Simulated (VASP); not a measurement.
A run of VASP 6.6.1:

Contents of INCAR:

```
SYSTEM = Na2TlO2
PREC     = Accurate       ! precision mode
ENCUT    = 520            ! plane-wave cutoff, eV
EDIFF    = 1E-7           ! SCF threshold, eV
ISMEAR   = 1              ! smearing method
SIGMA    = 0.15           ! smearing width, eV
LREAL    = Auto         
LASPH    = .True.         ! aspherical terms in the spheres
NELM     = 100            ! most SCF steps
ALGO     = Fast           ! electronic algorithm
ISIF     = 2              ! what is computed and relaxed
LWAVE    = .False.        ! write WAVECAR
LCHARG   = .True.         ! write CHGCAR
GGA      = PE             ! functional
LELF     = .True.         ! ELF
LVHAR    = .True.       
NBANDS   = 72             ! bands
```

The input KPOINTS:

```
regular mesh
0
Gamma
  2 4 1
  0 0 0
```

The input POSCAR:

```
Na2TlO2
1.0
    7.0753550000      0.0000000000      0.0000000000
    0.8335260000      3.3159120000      0.0000000000
    0.0000000000      0.0000000000     21.9735620000
Na O Tl
6 6 3
Direct
    0.4300496160      0.2836519787      0.1294137018
    0.5913961757      0.2224299077      0.2755337983
    0.7199877474      0.1357391270      0.4347326119
    0.6370211424      0.7191128715      0.0234490430
    0.8228916227      0.6042530682      0.1633689158
    0.9181339339      0.6363742464      0.3418031633
    0.8222235439      0.1961384982      0.0918244844
    0.9506511000      0.3101882680      0.2624881665
    0.0342924656      1.0144310223      0.4230888920
    0.3396038763      0.9939018285      0.0311966717
    0.4878497615      0.7420845306      0.2152991399
    0.6264753352      0.6704825098      0.3740414959
    0.1037544478      0.8597073746      0.0835291065
    0.1571877879      0.8985485743      0.2197934955
    0.3153611157      0.8648094401      0.3778036988
```

Potentials or basis: VASP PAW PBE potentials, release 64 (Na_pv, O, Tl_d).

The run is started by

```bash
$ cat potpaw_PBE.64/Na_pv/POTCAR potpaw_PBE.64/O/POTCAR potpaw_PBE.64/Tl_d/POTCAR > POTCAR
$ mpirun -np 1 vasp_std > vasp.out
```

Hardware: 1 thread of Intel(R) Xeon(R) Platinum 8488C (Sapphire Rapids), on a shared host.

Q: How long does it take, and how much memory?

A: It took 10 min on 1 thread of Intel(R) Xeon(R) Platinum 8488C (Sapphire Rapids) (shared host), peak memory 0.61 GiB. Counts: scf iterations 29, k points 6.
